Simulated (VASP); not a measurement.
These are PBE GGA, VASP's PBE PAW potentials (set 64) (plane waves; VASP) values, run at a cut-off far too low for converged energies or stresses.

VASP input:

INCAR:
```
! general
SYSTEM  = SnTe
PREC    = Accurate
ENCUT   = 150
LREAL   = .False.
LASPH   = .True.

! electronic loop
EDIFF   = 1E-6
NELM    = 100
ALGO    = Normal
LMAXMIX = 4

! smearing
ISMEAR  = 1
SIGMA   = 0.5

! functional
GGA     = PE

! ions
ISIF    = 2

! output
LWAVE   = .False.
LCHARG  = .False.
```

### POSCAR
```
SnTe
1.0
  0.0000000000   3.1370720000   3.1370720000
  3.1370720000   0.0000000000   3.1370720000
  3.1370720000   3.1370720000   0.0000000000
Sn Te
1 1
Cartesian
  0.0000000000   0.0000000000   0.0000000000
  3.1370720000   3.1370720000   3.1370720000
```

KPOINTS:
```
Automatic mesh
0
Gamma
  8 8 8
0 0 0
```

POTCAR, in this order: Sn_d Te (PBE.64 set). Program: vasp_std.

The run wrote:

### OUTCAR
```
 ion  position               nearest neighbor table
   1  0.000  0.000  0.000-   2 3.14   2 3.14   2 3.14   2 3.14   2 3.14   2 3.14
   2  0.500  0.500  0.500-   1 3.14   1 3.14   1 3.14   1 3.14   1 3.14   1 3.14
  LATTYP: Found a face centered cubic cell.
 ALAT       =     6.2741440000
 Subroutine PRICEL returns:
 Original cell was already a primitive cell.
 Subroutine GETGRP returns: Found 48 space group operations
The static configuration has the point symmetry O_h .
The dynamic configuration has the point symmetry O_h .
 Subroutine INISYM returns: Found 48 space group operations
 Subroutine IBZKPT returns following result:
 Found     29 irreducible k-points:

 Following reciprocal coordinates:
            Coordinates               Weight
  0.000000  0.000000  0.000000      1.000000
  0.125000  0.000000  0.000000      8.000000
  0.250000  0.000000  0.000000      8.000000
  0.375000  0.000000  0.000000      8.000000
  0.500000  0.000000  0.000000      4.000000
  0.125000  0.125000  0.000000      6.000000
  0.250000  0.125000  0.000000     24.000000
  0.375000  0.125000  0.000000     24.000000
  0.500000  0.125000  0.000000     24.000000
 -0.375000  0.125000  0.000000     24.000000
 -0.250000  0.125000  0.000000     24.000000
 -0.125000  0.125000  0.000000     12.000000
  0.250000  0.250000  0.000000      6.000000
  0.375000  0.250000  0.000000     24.000000
  0.500000  0.250000  0.000000     24.000000
 -0.375000  0.250000  0.000000     24.000000
 -0.250000  0.250000  0.000000     12.000000
  0.375000  0.375000  0.000000      6.000000
  0.500000  0.375000  0.000000     24.000000
 -0.375000  0.375000  0.000000     12.000000
  0.500000  0.500000  0.000000      3.000000
  0.375000  0.250000  0.125000     24.000000
  0.500000  0.250000  0.125000     48.000000
 -0.375000  0.250000  0.125000     24.000000
...
```

File OSZICAR:
```
       N       E                     dE             d eps       ncg     rms          rms(c)
DAV:   1     0.619517856141E+02    0.61952E+02   -0.58482E+03   882   0.565E+02
DAV:   2    -0.263265347709E+01   -0.64584E+02   -0.64250E+02  1046   0.179E+02
DAV:   3    -0.417781847749E+01   -0.15452E+01   -0.15444E+01   860   0.314E+01
DAV:   4    -0.418700358800E+01   -0.91851E-02   -0.91849E-02  1010   0.237E+00
DAV:   5    -0.418711034525E+01   -0.10676E-03   -0.10676E-03   872   0.222E-01    0.707E+00
DAV:   6    -0.384058542612E+01    0.34652E+00   -0.72316E-01   896   0.849E+00    0.406E+00
DAV:   7    -0.380760599566E+01    0.32979E-01   -0.28962E-01   938   0.518E+00    0.133E+00
DAV:   8    -0.380904052790E+01   -0.14345E-02   -0.14497E-02   842   0.680E-01    0.297E-01
DAV:   9    -0.380902695249E+01    0.13575E-04   -0.12317E-03   884   0.261E-01    0.123E-01
DAV:  10    -0.380910568495E+01   -0.78732E-04   -0.12631E-04   890   0.924E-02    0.151E-02
DAV:  11    -0.380910871443E+01   -0.30295E-05   -0.88173E-06   884   0.227E-02    0.116E-02
DAV:  12    -0.380910807164E+01    0.64279E-06   -0.31850E-06   836   0.140E-02
   1 F= -.38091081E+01 E0= -.38188778E+01  d E =0.293091E-01
```

**OUTCAR**
```
------------------------ aborting loop because EDIFF is reached ----------------------------------------
  FORCE on cell =-STRESS in cart. coord.  units (eV):
  Direction    XX          YY          ZZ          XY          YZ          ZX
  --------------------------------------------------------------------------------------
  Total      -39.3701399    -39.3701399    -39.3701399      0.0000000      0.0000000     -0.0000000
  in kB    -1021.5840064  -1021.5840064  -1021.5840064      0.0000000      0.0000000     -0.0000000
  external PRESSURE =   -1021.5840064 kB  Pullay stress =       0.0000000 kB
  volume of cell :       61.75
      direct lattice vectors                 reciprocal lattice vectors
     0.000000000  3.137072000  3.137072000    -0.159384292  0.159384292  0.159384292
     3.137072000  0.000000000  3.137072000     0.159384292 -0.159384292  0.159384292
     3.137072000  3.137072000  0.000000000     0.159384292  0.159384292 -0.159384292
 POSITION                                       TOTAL-FORCE (eV/Angst)
 -----------------------------------------------------------------------------------
      0.00000      0.00000      0.00000        -0.000000      0.000000      0.000000
      3.13707      3.13707      3.13707         0.000000     -0.000000     -0.000000
 -----------------------------------------------------------------------------------
    total drift:                               -0.000000      0.000000      0.000000
  FREE ENERGIE OF THE ION-ELECTRON SYSTEM (eV)
  ---------------------------------------------------
  free  energy   TOTEN  =        -3.8091080716 eV

  energy  without entropy=       -3.8384171810  energy(sigma->0) =       -3.81887777
```
(Selected blocks of OUTCAR.)

OUTCAR:
```
 val. band max:        7.1249129346   @ k =   0.5000   0.0000   0.0000

 cond. band min:       7.4248769114   @ k =   0.5000   0.0000   0.0000


 Fermi energy:         7.2366309518

 k-point     1 :       0.0000    0.0000    0.0000
  band No.  band energies     occupation
      1     -15.7939      2.00000
      2     -15.7939      2.00000
      3     -15.7939      2.00000
      4     -15.5131      2.00000
      5     -15.5131      2.00000
      6      -5.7870      2.00000
      7       2.3161      2.00000
      8       4.9544      2.00000
      9       4.9544      2.00000
     10       4.9544      2.00000
     11      10.4508     -0.00000
     12      10.4508     -0.00000
     13      10.4508     -0.00000
     14      11.8464     -0.00000

 k-point     2 :       0.1250    0.0000    0.0000
  band No.  band energies     occupation
      1     -15.8644      2.00000
      2     -15.8643      2.00000
      3     -15.8489      2.00000
      4     -15.8366      2.00000
      5     -15.8365      2.00000
      6      -5.6524      2.00000
      7       1.6096      2.00000
      8       4.9754      2.00000
      9       4.9754      2.00000
     10       5.4362      2.00000
     11       9.7575     -0.00000
     12       9.7575     -0.00000
     13       9.7937     -0.00000
     14      11.7951     -0.00000

 k-point     3 :       0.2500    0.0000    0.0000
  band No.  band energies     occupation
      1     -15.8632      2.00000
      2     -15.8631      2.00000
      3     -15.7806      2.00000
      4     -15.7806      2.00000
      5     -15.7205      2.00000
      6      -5.2703      2.00000
      7       0.3168      2.00000
      8       5.0555      2.00000
      9       5.0555      2.00000
     10       6.1145      2.00672
     11       8.6440     -0.00051
     12       8.6441     -0.00051
     13       8.7199     -0.00022
     14      12.2442     -0.00000

 k-point     4 :       0.3750    0.0000    0.0000
  band No.  band energies     occupation
...
```

A cut-off of 150 eV is far too low for the Sn 4d states, so the total energy and the huge negative pressure are artefacts of the small basis and say nothing about SnTe itself. A relaxation of the cell with these settings would wrongly shrink it. Methfessel-Paxton smearing (ISMEAR = 1) as wide as 0.5 eV is also unsuited to a narrow-gap semiconductor: it gives the occupations below 0 and above 2 seen here.  Unless said otherwise, spin-orbit coupling is left out, though it shifts the bands of the heavy elements here.

The structure is the rock-salt cell of a computed database's SnTe entry, rescaled in volume; how it stands against other phases isn't given here. The cell was not relaxed at this level. The run is one of a series of settings (ENCUT = 150, ISMEAR = 1, SIGMA = 0.5, KPOINTS 8×8×8 Γ-centred mesh against the base run), some of them coarse on purpose.
